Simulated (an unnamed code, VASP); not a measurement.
# PtS2 (1T PtS2 monolayer) in two plane-wave programs, part 2 of 2

Wanted: the spread between two codes on one cell, functional and k mesh.  The structure shown is the end of the unnamed-code relaxation below.

VASP 6.6.1 and the unnamed code.

So far: The structure; the unnamed code: relaxation, PBE; VASP: single point, PBE; Side by side; Looking for the cause.

### Step 6. VASP: single point, PBE, spin-orbit coupling

Level of this step: PBE, spin-orbit coupling; plane waves and PAW (Pt, S) (VASP).

With cell and atoms fixed, the geometry can't cause a difference; cores, projectors, grids and the points listed under the comparison can.

INCAR

```
SYSTEM = PtS2
PREC = Accurate
ENCUT = 400
EDIFF = 1E-06
NELM = 100
ISMEAR = -1
SIGMA = 0.05
LREAL = .FALSE.
ALGO = Normal
GGA = PE
LNONCOLLINEAR = .TRUE.
MAGMOM = 0 0 0 0 0 0 0 0 0
NBANDS = 34
GGA_COMPAT = .FALSE.
LASPH = .TRUE.
LSORBIT = .TRUE.
LMAXMIX = 4
LORBIT = 11
LWAVE = .FALSE.
LCHARG = .FALSE.
KPAR = 2
ISIF = 0
```

POSCAR

```
PtS2
1.0
    3.5739605337      0.0000000000      0.0000000000
   -1.7869802668      3.0951406143      0.0000000000
    0.0000000000      0.0000000000     15.7800000000
Pt S
1 2
Direct
    0.0000000000      0.0000000000      0.5000000000
    0.3333333333      0.6666666667      0.5778481535
    0.6666666667      0.3333333333      0.4221518465
```

KPOINTS

```
Automatic mesh
0
Gamma
7 7 1
0 0 0
```

The projector-augmented-wave data sets are Pt and S (PBE family, release 64).

The run is started by

```bash
> mpirun -np 2 vasp_ncl
```

Numbers of over 12 decimals in the logs are rounded to 6 here.

Output:

```text
[... set-up lines as in an earlier step ...]
 entering main loop
       N       E                     dE             d eps       ncg     rms          rms(c)
DAV:   1     0.146317867057E+03    0.14632E+03   -0.71607E+03   544   0.824E+02
DAV:   2    -0.991215650420E+00   -0.14731E+03   -0.13831E+03   742   0.186E+02
DAV:   3    -0.168525812126E+02   -0.15861E+02   -0.15581E+02   672   0.660E+01
DAV:   4    -0.172695045673E+02   -0.41692E+00   -0.41541E+00   728   0.121E+01
[...]
DAV:  13    -0.158475623858E+02   -0.31630E-05   -0.45991E-06   654   0.181E-02    0.181E-02
DAV:  14    -0.158475645439E+02   -0.21581E-05   -0.34563E-06   644   0.132E-02    0.554E-03
DAV:  15    -0.158475651283E+02   -0.58441E-06   -0.50635E-07   454   0.625E-03
   1 F= -.15847565E+02 E0= -.15847565E+02  d E =-.686361E-08  mag=     0.0000    -0.0000    -0.0000
```

Parts of OUTCAR (step 6):

```text
 POSITION                                       TOTAL-FORCE (eV/Angst)
 -----------------------------------------------------------------------------------
      0.00000      0.00000      7.89000        -0.000000      0.000000      0.000000
     -0.00000      2.06343      9.11844        -0.000000     -0.000000      0.012726
      1.78698      1.03171      6.66156         0.000000      0.000000     -0.012726
 -----------------------------------------------------------------------------------
    total drift:                               -0.000000      0.000000      0.000000

  FREE ENERGIE OF THE ION-ELECTRON SYSTEM (eV)
  ---------------------------------------------------
  free  energy   TOTEN  =       -15.8475651283 eV

  energy  without entropy=      -15.8475651214  energy(sigma->0) =      -15.84756512

 magnetization (x)
# of ion       s       p       d       tot
------------------------------------------
    1       -0.000   0.000   0.000  -0.000
    2        0.000   0.000   0.000   0.000
    3        0.000   0.000   0.000   0.000
--------------------------------------------------
tot         -0.000   0.000   0.000   0.000

 magnetization (y)
# of ion       s       p       d       tot
------------------------------------------
    1        0.000   0.000   0.000   0.000
    2        0.000   0.000   0.000   0.000
    3        0.000   0.000   0.000   0.000
--------------------------------------------------
tot          0.000   0.000   0.000   0.000

 magnetization (z)
# of ion       s       p       d       tot
------------------------------------------
    1        0.000  -0.000  -0.000   0.000
    2        0.000   0.000   0.000   0.000
    3        0.000   0.000   0.000   0.000
--------------------------------------------------
tot          0.000  -0.000  -0.000   0.000

[... 1 part as in an earlier step ...]

[... 2 further parts left out ...]
[key lines of the parts left out:]
E-fermi :  -1.5139
```

### Step 7. The unnamed code: single point, PBE, spin-orbit coupling

The same cell, functional, mesh and smearing now go to the unnamed code.

The cell is taken from a series of runs on this material, whose earlier steps may have relaxed or scaled it; both programs get it as it stands.

input.yaml

```yaml
crystal:
  lattice:
    - [3.5739605337, 0.0, 0.0]
    - [-1.7869802668, 3.0951406143, 0.0]
    - [0.0, 0.0, 15.78]
  atoms:
    - { symbol: Pt, position: [0.0, 0.0, 0.5] }
    - { symbol: S, position: [0.3333333333, 0.6666666667, 0.5778481535] }
    - { symbol: S, position: [0.6666666667, 0.3333333333, 0.4221518465] }
kpoints:
  mp_grid: { grid: [7, 7, 1] }
  band_path:
    path:
      - [0.0, 0.0, 0.0]
      - [0.5, 0.0, 0.0]
      - [0.3333333333, 0.3333333333, 0.0]
      - [0.0, 0.0, 0.0]
    npoints: 15
scf:
  occupations: { method: fermi_dirac, width: 0.05 }
  n_extra_bands: 8
  max_iter: 120
hamiltonian:
  xc: pbe
  pseudopotentials: { kind: nc_fr }
magnetization:
  noncollinear: true
  spin_orbit: true
basis:
  ecutwfc: 910.0
output:
  write_bands: true
  eigenvalues: true
checkpoint:
  write: ck
```

The run is started by

```bash
> dft run input.yaml --threads 4 --pin off --max-ram 10240MiB --backend cpu --events-out ev --progress --plain --runs-dir out
```

Output:

```text
Warning: basis.ecutwfc = 910 eV is below the records' recommended 1142.878222 eV, and the density's cutoff is lower with it unless basis.ecutrho_ratio is high enough to keep the records' density cutoff: compare with a run at a higher cutoff
[...]
k-point 0: bands = [... 26 lower, -1.5680, -1.5680, -1.3564, -1.3564, 1.9103, 1.9103, 2.1773, 2.1773, ... 4 higher]
  k-point 1: bands = [... 26 lower, -1.4116, -1.4116, -1.1084, -1.1084, 1.0781, 1.0781, 1.7887, 1.7887, ... 4 higher]
  k-point 2: bands = [... 26 lower, -1.6636, -1.6636, -1.2946, -1.2946, 0.7513, 0.7513, 1.6344, 1.6344, ... 4 higher]
  k-point 7: bands = [... 26 lower, -2.2011, -2.2011, -1.5600, -1.5600, 0.8303, 0.8303, 1.3033, 1.3033, ... 4 higher]
[key lines of the parts left out:]
SCF converged after 9 iterations
Magnetization: |M| = 0.0000 μB,  M = (+0.0000, +0.0000, +0.0000) μB
Free energy (F): -4161.351237 eV
Fermi energy:    -0.165017 eV
```

Elapsed: 20 s, on 4 threads of Intel Xeon Platinum 8488C (Sapphire Rapids), shared host; peak memory 1.7 GiB.

### Step 8. Differences

What differs besides the data sets and the points named for the pairs above, as far as they apply: spin-orbit coupling enters by fully relativistic files in the unnamed code and inside the spheres in VASP; the data sets hold 30 valence electrons in the unnamed code (NC_fr files) and 22 in VASP; the cutoff is 910 eV in the unnamed code and 400 eV in VASP. Total energies have different zeros and are not compared.

Both answers:

| quantity | unnamed code | VASP | difference |
| --- | --- | --- | --- |
| gap on the k mesh (eV) | 1.850 | 1.853 | -0.004 |

### Step 9. Further runs

How far does this hang on the set-up? Further runs change one program's set-up at a time, as the table lists.

| run | difference in gap on the k mesh (eV) |
| --- | --- |
| as above | -0.0038 |
| VASP with the data sets Pt_sv_GW and S_GW and a cutoff of 520 eV | 0.015 |
| VASP with the data sets Pt and S_h and a cutoff of 650 eV | 2.3e-4 |

### Step 10. Outcome

| Quantity | Value |
| --- | --- |
| r.m.s. force difference (single point, PBE) | 18 meV/Å |
| difference in gap on the k mesh (single point, PBE, spin-orbit coupling) | -0.0038 eV |

The r.m.s. force difference is 18 meV/Å (single point, PBE), beyond the 12 meV/Å picked in this series as the mark of a large difference. For single point, PBE: with VASP with the data sets Pt_sv_GW and S_GW and a cutoff of 520 eV the r.m.s. force difference shrinks in size, from 18 to 6.8 meV/Å. For single point, PBE, spin-orbit coupling: with VASP with the data sets Pt and S_h and a cutoff of 650 eV the difference in gap on the k mesh shrinks in size, from -0.0038 to 2.3e-4 eV. Differences of this kind measure data sets and numerical settings, not the functional's error against experiment.

[Lines on the potential files, build, host, timing and source positions are cut from VASP's logs without a mark.]

[Logs are printed without paths, hosts, clocks, repeated set-up lines and the standing remarks that a program may print on its own settings, such as how far it seeks lower states.]

[Hosts, paths, dates, database ids (printed as entryN), source tags and the programs' standing remarks are cut or masked in the printed files.]
